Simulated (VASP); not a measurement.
These are PBE GGA, VASP's PBE PAW potentials (set 64) (plane waves; VASP) values and carry that method's errors.

A VASP calculation is set up with these files.

### INCAR
```
SYSTEM = ZrN
PREC = Accurate
ENCUT = 520
EDIFF = 1E-6
NELM = 100
ALGO = Normal
LREAL = .FALSE.
LASPH = .TRUE.
ISMEAR = 0
SIGMA = 0.05
GGA = PE
LMAXMIX = 4
LWAVE = .FALSE.
LCHARG = .FALSE.
ISIF = 2
NELECT = 17.1
```

**KPOINTS**
```
Automatic mesh
0
Gamma
12 12 12
0 0 0
```

### POSCAR
```
ZrN
1.0
  0.0000000000   2.2900000000   2.2900000000
  2.2900000000   0.0000000000   2.2900000000
  2.2900000000   2.2900000000   0.0000000000
Zr N
1 1
Cart
  0.0000000000   0.0000000000   0.0000000000
  2.2900000000   2.2900000000   2.2900000000
```

POTCAR, in this order: Zr_sv N (PBE.64 set). Program: vasp_std.

Output

File OUTCAR:
```
 ion  position               nearest neighbor table
   1  0.000  0.000  0.000-   2 2.29   2 2.29   2 2.29   2 2.29   2 2.29   2 2.29
   2  0.500  0.500  0.500-   1 2.29   1 2.29   1 2.29   1 2.29   1 2.29   1 2.29
  LATTYP: Found a face centered cubic cell.
 ALAT       =     4.5800000000
 Subroutine PRICEL returns:
 Original cell was already a primitive cell.
 Subroutine GETGRP returns: Found 48 space group operations
The static configuration has the point symmetry O_h .
The dynamic configuration has the point symmetry O_h .
 Subroutine INISYM returns: Found 48 space group operations
 Subroutine IBZKPT returns following result:
 Found     72 irreducible k-points:

 Following reciprocal coordinates:
            Coordinates               Weight
  0.000000  0.000000  0.000000      1.000000
  0.083333  0.000000  0.000000      8.000000
  0.166667  0.000000  0.000000      8.000000
  0.250000  0.000000  0.000000      8.000000
  0.333333  0.000000  0.000000      8.000000
  0.416667  0.000000  0.000000      8.000000
  0.500000  0.000000  0.000000      4.000000
  0.083333  0.083333  0.000000      6.000000
  0.166667  0.083333  0.000000     24.000000
  0.250000  0.083333  0.000000     24.000000
  0.333333  0.083333  0.000000     24.000000
  0.416667  0.083333  0.000000     24.000000
  0.500000  0.083333  0.000000     24.000000
 -0.416667  0.083333  0.000000     24.000000
 -0.333333  0.083333  0.000000     24.000000
 -0.250000  0.083333  0.000000     24.000000
 -0.166667  0.083333  0.000000     24.000000
 -0.083333  0.083333  0.000000     12.000000
  0.166667  0.166667  0.000000      6.000000
  0.250000  0.166667  0.000000     24.000000
  0.333333  0.166667  0.000000     24.000000
  0.416667  0.166667  0.000000     24.000000
  0.500000  0.166667  0.000000     24.000000
 -0.416667  0.166667  0.000000     24.000000
...
```

File OSZICAR:
```
       N       E                     dE             d eps       ncg     rms          rms(c)
DAV:   1     0.135316772367E+03    0.13532E+03   -0.96174E+03  1728   0.141E+03
DAV:   2    -0.155571951286E+02   -0.15087E+03   -0.14280E+03  2068   0.375E+02
DAV:   3    -0.223115990203E+02   -0.67544E+01   -0.66058E+01  2384   0.772E+01
DAV:   4    -0.225941775418E+02   -0.28258E+00   -0.28238E+00  2364   0.141E+01
DAV:   5    -0.225989692975E+02   -0.47918E-02   -0.47906E-02  2340   0.172E+00    0.225E+01
DAV:   6    -0.192458125904E+02    0.33532E+01   -0.17855E+01  2108   0.338E+01    0.946E+00
DAV:   7    -0.191807331849E+02    0.65079E-01   -0.12113E+00  2228   0.872E+00    0.653E+00
DAV:   8    -0.191675398754E+02    0.13193E-01   -0.20629E-01  2040   0.419E+00    0.106E+00
DAV:   9    -0.191613078715E+02    0.62320E-02   -0.51814E-02  2264   0.151E+00    0.440E-01
DAV:  10    -0.191611774125E+02    0.13046E-03   -0.36892E-03  1984   0.707E-01    0.218E-01
DAV:  11    -0.191611531481E+02    0.24264E-04   -0.31365E-04  1972   0.200E-01    0.354E-02
DAV:  12    -0.191611497162E+02    0.34319E-05   -0.64533E-06  2376   0.270E-02    0.464E-03
DAV:  13    -0.191611498945E+02   -0.17830E-06   -0.26219E-07  1140   0.566E-03
   1 F= -.19161150E+02 E0= -.19160370E+02  d E =-.155984E-02
```

OUTCAR:
```
------------------------ aborting loop because EDIFF is reached ----------------------------------------
  FORCE on cell =-STRESS in cart. coord.  units (eV):
  Direction    XX          YY          ZZ          XY          YZ          ZX
  --------------------------------------------------------------------------------------
  Total        1.7138619      1.7138619      1.7138619      0.0000000      0.0000000      0.0000000
  in kB      114.3273067    114.3273067    114.3273067      0.0000000      0.0000000      0.0000000
  external PRESSURE =     114.3273067 kB  Pullay stress =       0.0000000 kB
  volume of cell :       24.02
      direct lattice vectors                 reciprocal lattice vectors
     0.000000000  2.290000000  2.290000000    -0.218340611  0.218340611  0.218340611
     2.290000000  0.000000000  2.290000000     0.218340611 -0.218340611  0.218340611
     2.290000000  2.290000000  0.000000000     0.218340611  0.218340611 -0.218340611
  FREE ENERGIE OF THE ION-ELECTRON SYSTEM (eV)
  ---------------------------------------------------
  free  energy   TOTEN  =       -19.1611498945 eV

  energy  without entropy=      -19.1595900512  energy(sigma->0) =      -19.16036997
```
(Selected blocks of OUTCAR.)

The cell is charged, with a uniform compensating background.

The compound is ZrN in the rock salt structure. The cell was not relaxed at this level. The run is one of a series of settings (ISMEAR = 0, NELECT = 17.1, SIGMA = 0.05 against the base run), some of them coarse on purpose. The electron count is odd and the run is not spin-polarised, which forces a metal.
